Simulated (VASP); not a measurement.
All values below come from PBE GGA, VASP's PBE PAW potentials (set 64) (plane waves; VASP 6.6.1).

A VASP calculation is set up with these files.

File POSCAR:
```
HfN
1.0
  0.0000000000   2.2558600000   2.2558600000
  2.2558600000   0.0000000000   2.2558600000
  2.2558600000   2.2558600000   0.0000000000
Hf N
1 1
Cartesian
  0.0362922757   0.0971192847   0.0570146056
  2.2195677243   2.1587407153   2.1988453944
```

### KPOINTS
```
Automatic mesh
0
Gamma
10 10 10
```

INCAR:
```
# general
SYSTEM  = HfN
PREC    = Accurate
ENCUT   = 400
LREAL   = .FALSE.
LASPH   = .TRUE.

# electronic loop
EDIFF   = 1E-6
NELM    = 100
ALGO    = Normal
LMAXMIX = 6

# smearing
ISMEAR  = -1
SIGMA   = 0.1

# functional
GGA     = PE

# ions
ISIF    = 2

# output
LWAVE   = .FALSE.
LCHARG  = .FALSE.
```

POTCAR, in this order: Hf_pv N (PBE.64 set). Program: vasp_std.

**Question.** What will the output report for the number of irreducible k-points (NKPTS), largest plane-wave count, number of space-group operations, FFT grid (NGX, NGY, NGZ)?

**Answer.** 
| Item | Result |
|---|---|
| number of irreducible k-points (NKPTS) | 504 |
| largest plane-wave count | 444 |
| number of space-group operations | 1 |
| FFT grid (NGX, NGY, NGZ) | 24 × 24 × 24 |

The structure comes from a computed database's HfN entry; how it stands against other phases isn't given here. The cell was not relaxed at this level, atoms are displaced from their ideal sites. The electron count is odd and the run is not spin-polarised, which forces a metal.
